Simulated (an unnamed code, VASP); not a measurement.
# Cross-check of TaS2 (1T-TaS2 bilayer, AA) between VASP and the unnamed code, part 2 of 2

Aim: how closely do two programs agree when they are given the same cell, functional and k mesh? The structure shown is the start of the unnamed-code relaxation below; VASP solves that cell, so the two are compared at the walk's first step.

VASP 6.6.1 and the unnamed code.

So far: The structure; the unnamed code: relaxation, PBEsol with D3(BJ).

### Step 3. VASP: single point, PBEsol with D3(BJ), start cell

Level of this step: PBEsol with D3(BJ), zero-moment start; plane waves and PAW (S, Ta_pv) (VASP).

The same cell, functional, mesh and smearing now go to VASP, with its own data sets.

Lines of VASP's logs that name or quote its potential files are left out.

Contents of INCAR:

```
SYSTEM = TaS2
PREC = Accurate
ENCUT = 400
EDIFF = 1E-06
NELM = 200
ISMEAR = -1
SIGMA = 0.05
LREAL = .FALSE.
ALGO = Normal
GGA = PS
IVDW = 12
NBANDS = 32
ISPIN = 2
MAGMOM = -0 0 0 -0 -0 -0
LASPH = .TRUE.
LMAXMIX = 4
LORBIT = 11
LWAVE = .FALSE.
LCHARG = .FALSE.
ISIF = 2
LDIPOL = .TRUE.
IDIPOL = 3
DIPOL = 0.5 0.5 0.5
LVHAR = .TRUE.
GGA_COMPAT = .FALSE.
NELMDL = -8
KPAR = 2
```

Contents of POSCAR:

```
TaS2
1.0
    3.3400000000      0.0000000000      0.0000000000
   -1.6700000000      2.8925250000      0.0000000000
    0.0000000000      0.0000000000     50.9759200000
S Ta
4 2
Direct
    0.6666666667      0.3333333333      0.4021506625
    0.3333333333      0.6666666667      0.4705743418
    0.6666666667      0.3333333333      0.5294256582
    0.3333333333      0.6666666667      0.5978493375
    0.0000000000      0.0000000000      0.4363625021
    0.0000000000      0.0000000000      0.5636374979
```

Contents of KPOINTS:

```
Automatic mesh
0
Gamma
12 12 1
0 0 0
```

Potentials, in the order of the species: S and Ta_pv (PBE family, release 64).

On the command line:

```bash
mpirun -np 2 vasp_std
```

Numbers of over 12 decimals in the logs are rounded to 6 here.

The program printed:

```text
[banner, memory and clock lines left out]
running    2 mpi-ranks, on    1 nodes
 distrk:  each k-point on    1 cores,    2 groups
 distr:  one band on    1 cores,    1 groups

 POSCAR found type information on POSCAR S Ta
 POSCAR found :  2 types and       6 ions
|                                                                             |
|               ----> ADVICE to this user running VASP <----                  |
|                                                                             |
|     You enforced a specific xc type in the INCAR file but a different       |
|     [... a line on the potential file left out ...]
|     I HOPE YOU KNOW WHAT YOU ARE DOING!                                     |
|                                                                             |

 LDA part: xc-table for (Slater+PW92), standard interpolation
|                                                                             |
|           W    W    AA    RRRRR   N    N  II  N    N   GGGG   !!!           |
|           W    W   A  A   R    R  NN   N  II  NN   N  G    G  !!!           |
|           W    W  A    A  R    R  N N  N  II  N N  N  G       !!!           |
|           W WW W  AAAAAA  RRRRR   N  N N  II  N  N N  G  GGG   !            |
|           WW  WW  A    A  R   R   N   NN  II  N   NN  G    G                |
|           W    W  A    A  R    R  N    N  II  N    N   GGGG   !!!           |
|                                                                             |
|     One of the lattice vectors is very long (>50 A), but AMIN is rather     |
|     large. This can spoil convergence since charge sloshing might occur     |
|     along the long lattice vector. If problems with convergence are         |
|     observed, try to decrease AMIN to a smaller value (e.g. 0.01).          |
|     Note: This warning only applies if the self-consistency cycle is        |
|     used.                                                                   |
|                                                                             |

 POSCAR, INCAR and KPOINTS ok, starting setup
 FFT: planning ... GRIDC
 FFT: planning ... GRID_SOFT
 FFT: planning ... GRID
 WAVECAR not read
 entering main loop
       N       E                     dE             d eps       ncg     rms          rms(c)
DAV:   1     0.286400942452E+03    0.28640E+03   -0.17850E+04  3040   0.879E+02
DAV:   2    -0.133883491424E+02   -0.29979E+03   -0.29014E+03  3480   0.208E+02
DAV:   3    -0.501885800009E+02   -0.36800E+02   -0.36277E+02  3064   0.698E+01
DAV:   4    -0.513105446965E+02   -0.11220E+01   -0.11117E+01  3232   0.142E+01
DAV:   5    -0.513450403740E+02   -0.34496E-01   -0.34435E-01  3352   0.238E+00
DAV:   6    -0.513460250996E+02   -0.98473E-03   -0.98428E-03  3256   0.410E-01
DAV:   7    -0.513460736140E+02   -0.48514E-04   -0.48508E-04  3448   0.830E-02
DAV:   8    -0.513460755543E+02   -0.19403E-05   -0.19403E-05  3032   0.153E-02    0.221E+01
DAV:   9    -0.483820971750E+02    0.29640E+01   -0.10858E+01  2824   0.178E+01    0.125E+01
DAV:  10    -0.481771023623E+02    0.20499E+00   -0.39608E+00  2792   0.944E+00    0.477E+00
DAV:  11    -0.478246490297E+02    0.35245E+00   -0.73703E-01  2992   0.538E+00    0.124E+00
DAV:  12    -0.478311707201E+02   -0.65217E-02   -0.10443E-01  3176   0.141E+00    0.720E-01
DAV:  13    -0.478260171647E+02    0.51536E-02   -0.20079E-02  2952   0.845E-01    0.320E-01
DAV:  14    -0.478256700646E+02    0.34710E-03   -0.32427E-03  2960   0.350E-01    0.151E-01
[...]
DAV:  23    -0.478254430380E+02   -0.36950E-04   -0.56266E-07  2128   0.220E-03    0.108E-03
DAV:  24    -0.478254603460E+02   -0.17308E-04   -0.55190E-07  2216   0.143E-03    0.103E-03
DAV:  25    -0.478254670319E+02   -0.66859E-05   -0.72891E-08  1904   0.749E-04    0.738E-04
DAV:  26    -0.478254801183E+02   -0.13086E-04   -0.33681E-07  1904   0.137E-03    0.400E-04
DAV:  27    -0.478254821689E+02   -0.20506E-05   -0.39174E-08  1824   0.584E-04    0.280E-04
DAV:  28    -0.478254841776E+02   -0.20088E-05   -0.42719E-08  1720   0.420E-04    0.177E-04
DAV:  29    -0.478254853182E+02   -0.11406E-05   -0.23553E-08  1696   0.314E-04    0.978E-05
DAV:  30    -0.478254861435E+02   -0.82530E-06   -0.25300E-08  1760   0.271E-04
   1 F= -.49506713E+02 E0= -.49493118E+02  d E =-.271889E-01  mag=    -0.0000
```

Parts of OUTCAR (step 3):

```text
ion  position               nearest neighbor table
   1  0.667  0.333  0.402-   5 2.60   5 2.60   5 2.60
   2  0.333  0.667  0.471-   5 2.60   5 2.60   5 2.60
   3  0.667  0.333  0.529-   6 2.60   6 2.60   6 2.60
   4  0.333  0.667  0.598-   6 2.60   6 2.60   6 2.60
   5  0.000  0.000  0.436-   1 2.60   1 2.60   2 2.60   2 2.60   1 2.60   2 2.60
   6  0.000  0.000  0.564-   4 2.60   4 2.60   3 2.60   3 2.60   4 2.60   3 2.60

  LATTYP: Found a hexagonal cell.
 ALAT       =     3.3400000000
 C/A-ratio  =    15.2622514970

 Subroutine GETGRP returns: Found 12 space group operations
 (whereof 12 operations were pure point group operations)

The static configuration has the point symmetry D_3d.

 Found     19 irreducible k-points:

   k-points           NKPTS =     19   k-points in BZ     NKDIM =     19   number of bands    NBANDS=     32

   dimension x,y,z NGX =    24 NGY =   24 NGZ =  336
   dimension x,y,z NGXF=    48 NGYF=   48 NGZF=  672

   ENCUT  =  400.0 eV  29.40 Ry    5.42 a.u.   5.45  5.45 83.13*2*pi/ulx,y,z

   NELECT =      46.0000    total number of electrons

 k-points in reciprocal lattice and weights: Automatic mesh
   0.00000000  0.00000000  0.00000000       0.007
   0.08333333  0.00000000  0.00000000       0.042
   0.16666667  0.00000000  0.00000000       0.042
   0.25000000  0.00000000  0.00000000       0.042
   0.33333333  0.00000000  0.00000000       0.042
   0.41666667  0.00000000  0.00000000       0.042
   0.50000000  0.00000000  0.00000000       0.021
   0.08333333  0.08333333  0.00000000       0.042
   0.16666667  0.08333333  0.00000000       0.083
[...]
0.33333333  0.25000000  0.00000000       0.083
   0.33333333  0.33333333  0.00000000       0.014

 dipolmoment           0.000000      0.000000     -0.000000 electrons x Angstroem

 average (electrostatic) potential at core
       1 -94.4375       2 -94.5192       3 -94.5192       4 -94.4375       5 -46.3614
       6 -46.3614

 E-fermi :  -2.9380

 spin component 1
 k-point     1 :       0.0000    0.0000    0.0000
  band No.  band energies     occupation
    ...
     17      -5.3511      1.00000
     18      -4.9869      1.00000
     19      -3.1807      0.99226
     20      -2.9835      0.71277
     21      -2.9835      0.71277
     22      -2.9196      0.40906
     23      -2.9196      0.40906
     24      -2.6511      0.00321
     25      -2.2790      0.00000
     26      -2.2790      0.00000
    ...

 k-point     2 :       0.0833    0.0000    0.0000
  band No.  band energies     occupation
    ...
     19      -3.8149      1.00000
     20      -3.7481      1.00000
     21      -3.3503      0.99974
     22      -3.2872      0.99907
     23      -3.0443      0.89338
     24      -2.5949      0.00104
     25      -2.1155      0.00000
     26      -2.0054      0.00000
     27      -1.9369      0.00000
     28      -1.9241      0.00000
    ...

 k-point     3 :       0.1667    0.0000    0.0000
  band No.  band energies     occupation
    ...
     19      -4.9512      1.00000
     20      -4.5527      1.00000
     21      -3.8259      1.00000
     22      -3.7557      1.00000
     23      -3.1118      0.96996
     24      -2.8493      0.14491
     25      -2.0389      0.00000
     26      -1.7008      0.00000
     27      -1.4994      0.00000
     28      -1.4633      0.00000
    ...

 k-point     4 :       0.2500    0.0000    0.0000
  band No.  band energies     occupation
    ...
     20      -4.8094      1.00000
     21      -4.0951      1.00000
     22      -4.0118      1.00000
     23      -3.4559      0.99997
     24      -3.2837      0.99901
     25      -1.7520      0.00000
     26      -1.3444      0.00000
     27      -1.1038      0.00000
     28      -1.0544      0.00000
     29       0.2907      0.00000
    ...

 k-point     5 :       0.3333    0.0000    0.0000
  band No.  band energies     occupation
    ...
     20      -5.1722      1.00000
     21      -4.1649      1.00000
     22      -4.0598      1.00000
     23      -3.8395      1.00000
     24      -3.6667      1.00000
     25      -1.1497      0.00000
     26      -0.7883      0.00000
     27      -0.6488      0.00000
     28      -0.6109      0.00000
     29       0.7951      0.00000
    ...

 k-point     6 :       0.4167    0.0000    0.0000
  band No.  band energies     occupation
    ...
     20      -5.2831      1.00000
     21      -4.1765      1.00000
     22      -4.0778      1.00000
     23      -4.0518      1.00000
     24      -3.9014      1.00000
     25      -0.3574      0.00000
     26      -0.1823      0.00000
     27      -0.1686      0.00000
     28      -0.0642      0.00000
     29       0.9255      0.00000
    ...

 Edisp (eV)   -1.68123

  Total      -9.71087    -9.71087   -20.50783     0.00000    -0.00000     0.00000
  in kB     -31.59222   -31.59223   -66.71779     0.00000    -0.00000     0.00000
  external pressure =      -43.30 kB  Pullay stress =        0.00 kB

  energy-cutoff  :      400.00
  volume of cell :      492.48
      direct lattice vectors                 reciprocal lattice vectors
     3.340000000  0.000000000  0.000000000     0.299401198  0.172859353  0.000000000
    -1.670000000  2.892525000  0.000000000     0.000000000  0.345718706  0.000000000
     0.000000000  0.000000000 50.975920000     0.000000000  0.000000000  0.019617105

 POSITION                                       TOTAL-FORCE (eV/Angst)
 -----------------------------------------------------------------------------------
      1.67000      0.96417     20.50000        -0.000000      0.000000      2.752197
     -0.00000      1.92835     23.98796         0.000000      0.000000     -2.664665
      1.67000      0.96417     26.98796        -0.000000     -0.000000      2.664665
     -0.00000      1.92835     30.47592         0.000000     -0.000000     -2.752197
      0.00000      0.00000     22.24398         0.000000      0.000000      0.154277
      0.00000      0.00000     28.73194         0.000000      0.000000     -0.154277
 -----------------------------------------------------------------------------------
    total drift:                               -0.000000      0.000000      0.000000

  FREE ENERGIE OF THE ION-ELECTRON SYSTEM (eV)
  ---------------------------------------------------
  free  energy   TOTEN  =       -49.5067127514 eV

  energy  without entropy=      -49.4795238181  energy(sigma->0) =      -49.49311828

 vacuum level on the upper side and lower side of the slab         2.492         2.492

 total charge
# of ion       s       p       d       tot
------------------------------------------
    1        1.357   2.270   0.000   3.627
    2        1.358   2.264   0.000   3.622
    3        1.358   2.264   0.000   3.622
    4        1.357   2.270   0.000   3.627
    5        0.277   6.161   2.165   8.603
    6        0.277   6.161   2.165   8.603
--------------------------------------------------
tot          5.984  21.392   4.330  31.705

 magnetization (x)
# of ion       s       p       d       tot
------------------------------------------
    1        0.000   0.000   0.000   0.000
    2        0.000   0.000   0.000   0.000
    3        0.000   0.000   0.000   0.000
    4        0.000   0.000   0.000   0.000
    5       -0.000  -0.000  -0.000  -0.000
    6       -0.000  -0.000  -0.000  -0.000
--------------------------------------------------
tot          0.000   0.000  -0.000  -0.000

[... 2 further parts left out ...]
```

### Step 4. Side by side

Known differences besides the potentials themselves: the unnamed code cuts the interaction across the vacuum, VASP repeats the sheet with a dipole correction (LDIPOL); the data sets hold 50 valence electrons in the unnamed code (on its default PAW (the set named soft_2) files) and 46 in VASP; the cutoff is 420 eV in the unnamed code and 400 eV in VASP; the unnamed code makes its cores anew for this functional, VASP keeps those of its PBE data sets. Total energies have different zeros and are not compared.

Forces (eV/Å; atoms numbered as in POSCAR):

| atom | unnamed code x, y, z | VASP x, y, z |
| --- | --- | --- |
| S1 | 0.000, 0.000, 2.761 | 0.000, 0.000, 2.752 |
| S2 | 0.000, 0.000, -2.672 | 0.000, 0.000, -2.665 |
| S3 | 0.000, 0.000, 2.672 | 0.000, 0.000, 2.665 |
| S4 | 0.000, 0.000, -2.761 | 0.000, 0.000, -2.752 |
| Ta5 | 0.000, 0.000, 0.156 | 0.000, 0.000, 0.154 |
| Ta6 | 0.000, 0.000, -0.156 | 0.000, 0.000, -0.154 |

The forces differ by 4.0 meV/Å r.m.s., which is 0.3 % of the r.m.s. force of 1.278 eV/Å (both taken over all components). Moments aren't recorded for both runs of this pair, so they may hold unlike magnetic states. Where the cell holds vacuum, a pressure given here is an average over it and none of the material.

### Step 5. Outcome

- r.m.s. force difference (single point, PBEsol with D3(BJ), start cell): 0.31 % of the r.m.s. force

In words: The r.m.s. force difference is 0.31 % of the r.m.s. force (single point, PBEsol with D3(BJ), start cell), within the 3 % picked in this series as the mark of a large difference. The data sets hold unlike numbers of valence electrons (50 in the unnamed code and 46 in VASP), so part of the differences may come from the potentials. Such differences can come from data sets, numerical settings and the points named under the comparisons, not from the functional's error against experiment.

[Lines on the potential files, build, host, timing and source positions are cut from VASP's logs without a mark.]

[Logs are printed without paths, hosts, clocks, repeated set-up lines and the standing remarks that a program may print on its own settings, such as how far it seeks lower states.]

[Hosts, paths, dates, database ids (printed as entryN), source tags and the programs' standing remarks are cut or masked in the printed files.]

[VASP runs that did not converge can be left out without a line of their own.]
